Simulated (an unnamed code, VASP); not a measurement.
## Pb (zigzag Pb chain) in two plane-wave programs

Aim: how closely do two programs agree when they are given the same cell, functional and k mesh? The structure shown is the start of the unnamed-code relaxation below; VASP solves that cell, so the two are compared at the walk's first step. Other levels of theory on this material are compared in a session of their own.

Calculated with the unnamed code; plane waves, with VASP 6.6.1 beside it; LDA and PBEsol.

### Step 1. Starting point

The cell holds 2 atoms: 2 Pb. Cell: a = 9.000 Å, b = 7.500 Å, c = 4.899 Å, α = 90.0°, β = 90.0°, γ = 90.0°. Vacuum lies along a and b. The structure's axis is c.

### Step 2. The unnamed code: relaxation, LDA

The unnamed code runs on its default PAW (the set named soft_2) files.

The two programs are compared at the cell with which this relaxation starts, whose forces are those of its first step.

Contents of input.yaml:

```yaml
crystal:
  lattice:
    - [9.0, 0.0, 0.0]
    - [0.0, 7.5, 0.0]
    - [0.0, 0.0, 4.8985932452]
  atoms:
    - { symbol: Pb, position: [0.427649216, 0.5, 0.0], spin: 0.5 }
    - { symbol: Pb, position: [0.572350784, 0.5, 0.5], spin: 0.5 }
magnetization:
  spin_polarized: true
kpoints:
  mp_grid: { grid: [1, 1, 17] }
scf:
  occupations: { method: fermi_dirac, width: 0.05 }
hamiltonian:
  xc: lda
relax:
  cell: { fix: [a, b, alpha, beta, gamma] }
  max_steps: 60
```

Started as:

```console
> dft run input.yaml --threads 4 --pin off --max-ram 8192MiB --backend cpu --events-out ev --progress --plain --runs-dir out
```

Numbers of over 12 decimals in the logs are rounded to 6 here.

Output:

```text
Engine: dft, x86_64-unknown-linux-gnu
Pseudopotentials: kind: paw
Pseudopotential: Pb, paw, valence charge 14, recommended cutoff 420 eV (normal), Pb.paw
Functional definition: SPW92
  exchange = slater_x
  correlation = pw_c
Crystal: 2 atoms, lattice volume = 330.655 Å³
Basis set: ecut = 420 eV, 6439 PW (Γ)
Bands: 19, of which v1, the nominal top of the filled ones, is band 14 counted from 1 (13 counted from 0)
Symmetry: 8 space group operations
Space group: Pmma (ITA 51), of the structure as read, at distance tolerance 6.9e-5 Å
Magnetic group: BNS 51.289 (UNI 387), of the structure as read, at distance tolerance 6.9e-5 Å
k-points: 9 of 17
Non-local potential: Pb, projectors of the file, l = 0: 2, l = 1: 2, l = 2: 2, l = 3: 2
PAW form: soft (Blöchl's): semilocal exchange-correlation on the pseudo side does not see the compensation charge
PAW frozen core: Pb, regenerated for the run's functional, and the local potential with it (the file was generated under x = pbe(κ = 0.804, μ = 0.219515), c = pbe(β = 0.066725))
PAW one-centre angular grid: Pb, 590 points (default); XC on 64 Gauss nodes
Initial density: superposition of atomic densities (neutral atoms: chi_scale 0, normalization atom)
Starting moments: Σ|m| = 1 μB on 2 of 2 sites
Initial wavefunctions: pseudopotential atomic-orbital guess
Functional: x = slater, c = lda
iter 1 solved again at ethr=1.52e-3 eV; its pass at ethr=3.10e-3 eV (dr2=4.26e-1 eV) is discarded
SCF iter   1: F=—  HF=-23201.985905 eV  |F-HF|=—  |Δ(HF+E_count)|=         —  Δρ=9.99e-3 (↑9.99e-3 ↓8.55e-3)  dr2=4.30e-1  dr2_m=2.10e-1  M=0.057 μB ∫|m|=0.059 μB  β_m=0.30  ethr=1.52e-3  ⟨swp⟩=1.0  Hψ=2608  notcnv=0
preconditioner: auto → Resta (q_TF=auto, 1.808 Å⁻¹)  ε∞=1.8  [insulator: Δε(μ)=0.125 eV  Ē_g=5.364 eV  σ=0.050 eV  W_gap=0.55  n_scr=34 (ndim 8)  ℏωp=4.8 eV  f_vac=0.612  D(μ)=1.19/eV (n_scr^D=2)  ε∞_Penn≈1.8  vacuum switching on, ρ_ref=2.1e-3 e/Å³]
spin=Collinear: Resta preconditioning applied to the charge; magnetization (m = ρ↑ − ρ↓) channel mixes plain (no charge-response kernel on spin).
SCF iter   2: F=—  HF=-23201.912093 eV  |F-HF|=—  |Δ(HF+E_count)|=   7.38e-2  Δρ=6.84e-3 (↑6.84e-3 ↓6.13e-3)  dr2=1.88e-1  dr2_m=1.05e-1  M=0.040 μB ∫|m|=0.041 μB  β_m=0.30  ethr=1.52e-3  ⟨swp⟩=1.6  Hψ=355  notcnv=0
SCF iter   3: F=—  HF=-23201.858185 eV  |F-HF|=—  |Δ(HF+E_count)|=   5.39e-2  Δρ=4.47e-3 (↑3.96e-3 ↓4.47e-3)  dr2=8.55e-3  dr2_m=5.24e-2  M=0.027 μB ∫|m|=0.028 μB  β_m=0.30  ethr=6.73e-4  ⟨swp⟩=3.9  Hψ=730  notcnv=0
SCF iter   4: F=—  HF=-23201.864387 eV  |F-HF|=—  |Δ(HF+E_count)|=   6.20e-3  Δρ=2.95e-3 (↑2.94e-3 ↓2.95e-3)  dr2=1.33e-3  dr2_m=2.62e-2  M=0.018 μB ∫|m|=0.019 μB  β_m=0.30  ethr=3.05e-5  ⟨swp⟩=2.0  Hψ=693  notcnv=0
SCF iter   5: F=—  HF=-23201.867733 eV  |F-HF|=—  |Δ(HF+E_count)|=   3.35e-3  Δρ=2.10e-3 (↑2.06e-3 ↓2.10e-3)  dr2=3.84e-4  dr2_m=1.30e-2  M=0.013 μB ∫|m|=0.014 μB  β_m=0.30  ethr=4.75e-6  ⟨swp⟩=2.8  Hψ=568  notcnv=0
SCF iter   6: F=—  HF=-23201.869622 eV  |F-HF|=—  |Δ(HF+E_count)|=   1.89e-3  Δρ=1.48e-3 (↑1.48e-3 ↓1.45e-3)  dr2=9.39e-6  dr2_m=6.50e-3  M=0.010 μB ∫|m|=0.010 μB  β_m=0.30  ethr=1.37e-6  ⟨swp⟩=3.0  Hψ=602  notcnv=0
SCF iter   7: F=—  HF=-23201.870474 eV  |F-HF|=—  |Δ(HF+E_count)|=   8.52e-4  Δρ=1.04e-3 (↑1.04e-3 ↓1.03e-3)  dr2=2.87e-6  dr2_m=3.24e-3  M=0.007 μB ∫|m|=0.007 μB  β_m=0.30  ethr=3.35e-8  ⟨swp⟩=2.6  Hψ=617  notcnv=0
Mixer restart at iter 7: flushing history
spin-set hold released at iteration 7 (site moments contracting): the magnetisation degrees of freedom join the quasi-Newton model from the next iteration; the mixer history was flushed
SCF iter   8: F=—  HF=-23201.870905 eV  |F-HF|=—  |Δ(HF+E_count)|=   4.32e-4  Δρ=7.34e-4 (↑7.34e-4 ↓7.26e-4)  dr2=1.49e-6  dr2_m=1.61e-3  M=0.005 μB ∫|m|=0.005 μB  β_m=0.65  ethr=1.03e-8  ⟨swp⟩=3.0  Hψ=672  notcnv=0
SCF iter   9: F=—  HF=-23201.871351 eV  |F-HF|=—  |Δ(HF+E_count)|=   4.46e-4  Δρ=8.63e-6 (↑8.46e-6 ↓8.63e-6)  dr2=1.91e-8  dr2_m=2.19e-7  M=0.000 μB ∫|m|=0.000 μB  β_m=0.82  ethr=3.57e-10  ⟨swp⟩=3.8  Hψ=1607  notcnv=0
SCF iter  10: F=—  HF=-23201.871351 eV  |F-HF|=—  |Δ(HF+E_count)|=   5.03e-7  Δρ=2.69e-6 (↑2.69e-6 ↓2.68e-6)  dr2=3.13e-9  dr2_m=2.15e-8  M=0.000 μB ∫|m|=0.000 μB  β_m=0.91  ethr=6.84e-11  ⟨swp⟩=4.0  Hψ=997  notcnv=0
SCF iter  11: F=-23201.871351 eV  HF=-23201.871351 eV  |F-HF|=8.04e-10  |Δ(HF+E_count)|=   5.83e-8  Δρ=2.55e-7 (↑2.21e-7 ↓2.55e-7)  dr2=1.10e-9  dr2_m=2.18e-11  M=0.000 μB ∫|m|=0.000 μB  ethr=1.12e-11  ⟨swp⟩=4.0  Hψ=969  notcnv=0
[...]
SCF iter   8: F=-23201.918786 eV  HF=-23201.918786 eV  |F-HF|=7.28e-12  |Δ(HF+E_count)|=   1.70e-9  Δρ=7.17e-8 (↑7.17e-8 ↓5.91e-8)  dr2=6.82e-11  dr2_m=2.54e-12  M=0.000 μB ∫|m|=0.000 μB  ethr=1.77e-11  ⟨swp⟩=1.7  Hψ=898  notcnv=0
the starting moments were not kept: the SCF closed with an absolute magnetisation of 9.2e-7 μB, where they sum to 1 μB in size (2 sites). That is at most 0.1 of that sum. Measured as dr2_m measures the in/out step, that magnetisation stands 5.9e-14 eV from none, at or under the dr2_threshold of 9.0e-8 eV: it is no larger than a step whose dr2_m would equal this threshold.
SCF 4 converged in 8 iterations: F = -23201.918786 eV  dr2 = 6.82e-11
relax step   4: F+E_penalty+E_count = -23201.91878597 eV  Δ(F+E_penalty+E_count) = +1.675e-4 eV  max|allowed force component| = 3.498e-2 eV/Å  Δτ_max = 0.0253 Å  P = +0.147 GPa  Ω = 317.685 Å³  energy of the carried Pulay correction = +2.928e-4 eV  fix = [a, b, alpha, beta, gamma]  (8 SCF iters, dr2 threshold 9.05e-8 eV, rejected (line search))
[...]
relax step   5: F+E_penalty+E_count = -23201.92056500 eV  Δ(F+E_penalty+E_count) = -1.611e-3 eV  max|allowed force component| = 1.472e-3 eV/Å  Δτ_max = 0.0059 Å  P = +0.107 GPa  Ω = 321.478 Å³  energy of the carried Pulay correction = +2.051e-4 eV  fix = [a, b, alpha, beta, gamma]  reactions: a +0.076, b +0.267 GPa  (9 SCF iters, accepted)
[...]
relax step   6: F+E_penalty+E_count = -23201.92038560 eV  Δ(F+E_penalty+E_count) = +1.794e-4 eV  max|allowed force component| = 1.428e-3 eV/Å  Δτ_max = 0.0000 Å  P = +0.106 GPa  Ω = 321.478 Å³  fix = [a, b, alpha, beta, gamma]  reactions: a +0.076, b +0.267 GPa  stress off target by 2.42e-2 GPa on what of the cell is left free  SCF on the basis re-selected at this cell (its energy is not comparable with the rows above)  (5 SCF iters)
basis re-selected at this cell: Δ(F+E_penalty+E_count) = +1.794e-4 eV, ΔP = -0.000 GPa vs the last step (what re-selecting the basis moved, of the pressure what is left beyond the Pulay correction that the steps carried, after the strain that the cell walked since its last selection, with what the two solves' SCF thresholds leave and, on support functions, any second-order correction that the steps lacked; it is no measure of the basis error at this ecutwfc). The dense FFT grid was sized anew with the basis: this SCF ran on 64×54×32 points, the steps before it on 64×54×36, so part of this shift can come from that change (see relax.cell in the input reference). [rest of the remark cut]
SCF converged after 5 iterations
Magnetization: 0.0000 μB (14.0000 up, 14.0000 down)
Absolute magnetization: 0.0000 μB (∫|ρ↑−ρ↓|, with the PAW one-centre terms)
Spin contamination: 0.0000 ħ² per cell (⟨S²⟩ above its minimum at these occupations)
Per-site moments (μB) at R_I (Å): [(5.037962707570315e-9, 1.163506), (5.037962745850761e-9, 1.163506)]
Free energy (F): -23201.920386 eV
Harris-Foulkes:  -23201.920386 eV  (|F-HF|=1.09e-11)
Internal energy: -23201.903158 eV  (E = F + TS)
E sigma→0 (E₀):  -23201.911772 eV
Entropy (-TS):   -0.017228 eV (-8.614 meV/atom)
Fermi energy:    -1.451450 eV
--- Per-component energies (eV) ---
  E_band       = -410.392675
  E_kinetic    = 579.903956
  E_local      = -5407.273307  (includes V_loc(G=0)·N_el)
  E_nonlocal   = 707.504612
  E_hartree    = 2324.763410
  E_xc         = -435.171974
  E_vxc        = -263.119164  (∫ρ·V_xc dr)
  E_paw        = -20207.224320  (= ΣΔE_a)
  E_vpaw       = -676.935531  (= ΣTr[D̂ρ^β])
  E_aug_tail   = 0.000092  (compensation charges beyond the density's cutoff)
  E_ewald      = -764.250201
  E_core_change = -0.155427  (= ΣΔE_core)
  E_smearing   = -0.017228  (= −TS)
  E_closure    = 0.000000  (closes the sum)
  Σ components = -23201.920386   (vs F -23201.920386, Δ=0.00e0)
--- Forces (eV/Å), atoms counted from 1 ---
  atom   1  Pb     0.00142804     0.00000000     0.00000000
  atom   2  Pb    -0.00142804    -0.00000000    -0.00000000
  max |Σ_I F_I| component: 0.00e0 eV/Å
--- Stress (GPa, compression-positive) ---
        0.075968       0.000000       0.000000
        0.000000       0.267304      -0.000000
        0.000000      -0.000000      -0.024216
  P = ⅓ Tr σ = 0.1064 GPa (1.064 kbar)
--- Relaxed structure (5 steps of the walk, 4 accepted, 1 SCFs on fresh bases) ---
  F+E_penalty+E_count = -23201.92038560 eV   max|allowed force component| = 1.428e-3 eV/Å   (the final SCF, on the basis selected at the relaxed cell)
  cell:  # Å, volume = 321.4784 Å³
    - [9.0, 0, 0]
    - [0, 7.5, 0]
    - [0, 0, 4.762643]
  atoms:
    - { symbol: Pb, position: [0.416017, 0.5, 0] }
    - { symbol: Pb, position: [0.583983, 0.5, 0.5] }
```

Elapsed: 8.4 s, on 4 threads of Intel Xeon 6975P-C (Granite Rapids), shared host.

The column dr2 measures how far the density is from self-consistency, as an energy; F and HF (Harris–Foulkes) agree once it is small.

### Step 3. VASP: single point, LDA, start cell

The same cell, functional (in two slightly different forms), mesh and smearing now go to VASP, with its own data sets.

Lines of VASP's logs that name or quote its potential files are left out.

Contents of INCAR:

```
SYSTEM = Pb
PREC = Accurate
ENCUT = 400
EDIFF = 1E-06
NELM = 200
ISMEAR = -1
SIGMA = 0.05
LREAL = .FALSE.
ALGO = Normal
GGA = CA
NBANDS = 21
ISPIN = 2
MAGMOM = 0 0
LORBIT = 11
LWAVE = .FALSE.
LCHARG = .FALSE.
ISIF = 2
LASPH = .TRUE.
GGA_COMPAT = .FALSE.
KPAR = 2
```

Contents of POSCAR:

```
Pb
1.0
    9.0000000000      0.0000000000      0.0000000000
    0.0000000000      7.5000000000      0.0000000000
    0.0000000000      0.0000000000      4.8985930000
Pb
2
Direct
    0.4276492222      0.5000000000      0.0000000000
    0.5723507778      0.5000000000      0.5000001021
```

Contents of KPOINTS:

```
Automatic mesh
0
Gamma
1 1 17
0 0 0
```

PAW data sets: Pb_d (LDA family, release 64).

Started as:

```console
> mpirun -np 2 vasp_std
```

Output:

```text
[banner, memory and clock lines left out]
running    2 mpi-ranks, on    1 nodes
 distrk:  each k-point on    1 cores,    2 groups
 distr:  one band on    1 cores,    1 groups

 POSCAR found type information on POSCAR Pb
 POSCAR found :  1 types and       2 ions
 LDA part: xc-table for (Slater(with rela. corr.)+CA(PZ))
 , standard interpolation
 POSCAR, INCAR and KPOINTS ok, starting setup
 FFT: planning ... GRIDC
 FFT: planning ... GRID_SOFT
 FFT: planning ... GRID
 WAVECAR not read
 entering main loop
       N       E                     dE             d eps       ncg     rms          rms(c)
DAV:   1     0.248000355949E+03    0.24800E+03   -0.10237E+04   852   0.835E+02
DAV:   2     0.151024093296E+02   -0.23290E+03   -0.23017E+03   826   0.310E+02
DAV:   3    -0.503621530432E+01   -0.20139E+02   -0.20096E+02   914   0.120E+02
DAV:   4    -0.578910185198E+01   -0.75289E+00   -0.75265E+00   861   0.339E+01
DAV:   5    -0.582244566219E+01   -0.33344E-01   -0.33343E-01  1050   0.564E+00    0.165E+00
DAV:   6    -0.572036166456E+01    0.10208E+00   -0.67806E-02   960   0.209E+00    0.938E-01
DAV:   7    -0.566495899445E+01    0.55403E-01   -0.14422E-01   913   0.289E+00    0.192E-01
DAV:   8    -0.566814572923E+01   -0.31867E-02   -0.16113E-02   847   0.140E+00    0.105E-01
DAV:   9    -0.566779977316E+01    0.34596E-03   -0.35555E-03   831   0.380E-01    0.546E-02
DAV:  10    -0.566926878724E+01   -0.14690E-02   -0.97785E-04   915   0.232E-01    0.271E-02
DAV:  11    -0.566995684638E+01   -0.68806E-03   -0.13625E-04   920   0.633E-02    0.192E-02
DAV:  12    -0.567057941721E+01   -0.62257E-03   -0.43495E-05   650   0.322E-02    0.108E-02
DAV:  13    -0.567116112241E+01   -0.58171E-03   -0.79541E-05   734   0.296E-02    0.542E-03
DAV:  14    -0.567123406118E+01   -0.72939E-04   -0.55088E-06   677   0.141E-02    0.401E-03
DAV:  15    -0.567126929869E+01   -0.35238E-04   -0.56950E-06   662   0.940E-03    0.156E-03
DAV:  16    -0.567126828553E+01    0.10132E-05   -0.76440E-07   672   0.564E-03    0.709E-04
DAV:  17    -0.567126998988E+01   -0.17043E-05   -0.19295E-07   624   0.287E-03    0.528E-04
DAV:  18    -0.567127131743E+01   -0.13275E-05   -0.16468E-07   615   0.200E-03    0.193E-04
DAV:  19    -0.567127161942E+01   -0.30200E-06   -0.28047E-08   603   0.105E-03
   1 F= -.56712716E+01 E0= -.56673040E+01  d E =-.793528E-02  mag=     0.0000
```

Hardware: 2 MPI ranks of Intel Xeon 6975P-C (Granite Rapids), shared host.

OUTCAR, selected parts (step 3):

```text
ion  position               nearest neighbor table
   1  0.428  0.500  0.000-   2 2.77   2 2.77
   2  0.572  0.500  0.500-   1 2.77   1 2.77

  LATTYP: Found a simple orthorhombic cell.
 ALAT       =     4.8985930000
 B/A-ratio  =     1.5310518755
 C/A-ratio  =     1.8372622506

 Subroutine GETGRP returns: Found  8 space group operations
 (whereof  4 operations were pure point group operations)

The static configuration has the point symmetry C_2v.
 The point group associated with its full space group is D_2h.

 Found      9 irreducible k-points:

   k-points           NKPTS =      9   k-points in BZ     NKDIM =      9   number of bands    NBANDS=     21

   dimension x,y,z NGX =    60 NGY =   50 NGZ =   32
   dimension x,y,z NGXF=   120 NGYF=  100 NGZF=   64

   ENCUT  =  400.0 eV  29.40 Ry    5.42 a.u.  14.68 12.23  7.99*2*pi/ulx,y,z

   NELECT =      28.0000    total number of electrons

 k-points in reciprocal lattice and weights: Automatic mesh
   0.00000000  0.00000000  0.00000000       0.059
   0.00000000  0.00000000  0.05882353       0.118
   0.00000000  0.00000000  0.11764706       0.118
   0.00000000  0.00000000  0.17647059       0.118
   0.00000000  0.00000000  0.23529412       0.118
   0.00000000  0.00000000  0.29411765       0.118
   0.00000000  0.00000000  0.35294118       0.118
   0.00000000  0.00000000  0.41176471       0.118
   0.00000000  0.00000000  0.47058824       0.118

 average (electrostatic) potential at core
       1 -99.5266       2 -99.5266

 E-fermi :  -2.1610

 spin component 1
 k-point     1 :       0.0000    0.0000    0.0000
  band No.  band energies     occupation
    ...
     10     -18.7339      1.00000
     11     -12.2447      1.00000
     12      -7.6961      1.00000
     13      -3.4899      1.00000
     14      -3.1267      1.00000
     15      -1.5200      0.00000
     16      -0.7994      0.00000
     17       0.6559      0.00000
     18       1.0820      0.00000
     19       2.5016      0.00000
    ...

 k-point     2 :       0.0000    0.0000    0.0588
  band No.  band energies     occupation
    ...
     10     -18.7326      1.00000
     11     -12.2219      1.00000
     12      -7.7661      1.00000
     13      -3.5684      1.00000
     14      -3.1027      1.00000
     15      -1.3088      0.00000
     16      -0.8228      0.00000
     17       0.6201      0.00000
     18       1.0653      0.00000
     19       2.3821      0.00000
    ...

 k-point     3 :       0.0000    0.0000    0.1176
  band No.  band energies     occupation
    ...
     10     -18.7077      1.00000
     11     -12.1535      1.00000
     12      -7.9685      1.00000
     13      -3.7108      1.00000
     14      -3.0309      1.00000
     15      -0.9028      0.00000
     16      -0.7774      0.00000
     17       0.5098      0.00000
     18       1.0156      0.00000
     19       2.1988      0.00000
    ...

 k-point     4 :       0.0000    0.0000    0.1765
  band No.  band energies     occupation
    ...
     10     -18.6622      1.00000
     11     -12.0391      1.00000
     12      -8.2806      1.00000
     13      -3.8030      1.00000
     14      -2.9122      1.00000
     15      -1.0621      0.00000
     16      -0.0684      0.00000
     17       0.3211      0.00000
     18       0.9558      0.00000
     19       2.1131      0.00000
    ...

 k-point     5 :       0.0000    0.0000    0.2353
  band No.  band energies     occupation
    ...
     10     -18.6200      1.00000
     11     -11.8782      1.00000
     12      -8.6692      1.00000
     13      -3.8064      1.00000
     14      -2.7479      0.99999
     15      -1.3129      0.00000
     16       0.0584      0.00000
     17       0.7333      0.00000
     18       0.9401      0.00000
     19       2.1449      0.00000
    ...

 k-point     6 :       0.0000    0.0000    0.2941
  band No.  band energies     occupation
    ...
     10     -18.5857      1.00000
     11     -11.6706      1.00000
     12      -9.0998      1.00000
     13      -3.7215      1.00000
     14      -2.5401      0.99949
     15      -1.6379      0.00003
     16      -0.2615      0.00000
     17       1.0049      0.00000
     18       1.5559      0.00000
     19       2.2662      0.00000
    ...

  Total        0.8161766      0.5243251      0.4591502      0.0000000      0.0000000      0.0000000
  in kB        3.9547549      2.5405990      2.2247961      0.0000000      0.0000000      0.0000000
  external PRESSURE =       2.9067167 kB  Pullay stress =       0.0000000 kB

  energy-cutoff  :      400.00
  volume of cell :      330.66
      direct lattice vectors                 reciprocal lattice vectors
     9.000000000  0.000000000  0.000000000     0.111111111  0.000000000  0.000000000
     0.000000000  7.500000000  0.000000000     0.000000000  0.133333333  0.000000000
     0.000000000  0.000000000  4.898593000     0.000000000  0.000000000  0.204140250

 POSITION                                       TOTAL-FORCE (eV/Angst)
 -----------------------------------------------------------------------------------
      3.84884      3.75000      0.00000        -0.553864      0.000000      0.000000
      5.15116      3.75000      2.44930         0.553864      0.000000      0.000000
 -----------------------------------------------------------------------------------
    total drift:                                0.000231     -0.000000     -0.000332

  FREE ENERGIE OF THE ION-ELECTRON SYSTEM (eV)
  ---------------------------------------------------
  free  energy   TOTEN  =        -5.6712716194 eV

  energy  without entropy=       -5.6633363403  energy(sigma->0) =       -5.66730398

 total charge
# of ion       s       p       d       tot
------------------------------------------
    1        1.364   0.877   9.796  12.037
    2        1.364   0.877   9.796  12.037
--------------------------------------------------
tot          2.729   1.754  19.592  24.074

 magnetization (x)
# of ion       s       p       d       tot
------------------------------------------
    1       -0.000   0.000  -0.000   0.000
    2       -0.000   0.000  -0.000   0.000
--------------------------------------------------
tot         -0.000   0.000  -0.000   0.000

[... 2 further parts left out ...]
```

### Step 4. Side by side

Known differences besides the potentials themselves: the two LDA forms differ slightly; the cutoff is 420 eV in the unnamed code and 400 eV in VASP; VASP's log shows a relativistic correction to its local exchange, the unnamed code's none. Total energies have different zeros and are not compared.

Forces (eV/Å; atoms numbered as in POSCAR):

```csv
atom,"unnamed code x, y, z","VASP x, y, z"
Pb1,"-0.532, 0.000, 0.000","-0.554, 0.000, 0.000"
Pb2,"0.532, 0.000, 0.000","0.554, 0.000, 0.000"
```

The forces differ by 13 meV/Å r.m.s., which is 4.0 % of the r.m.s. force of 0.320 eV/Å (both taken over all components). Moments aren't recorded for both runs of this pair, so they may hold unlike magnetic states.

[end of part 1 of 2]

[Lines on the potential files, build, host, timing and source positions are cut from VASP's logs without a mark.]

[Logs are printed without paths, hosts, clocks, repeated set-up lines and the standing remarks that a program may print on its own settings, such as how far it seeks lower states.]

[Hosts, paths, dates, database ids (printed as entryN), source tags and the programs' standing remarks are cut or masked in the printed files.]

[VASP runs that did not converge can be left out without a line of their own.]
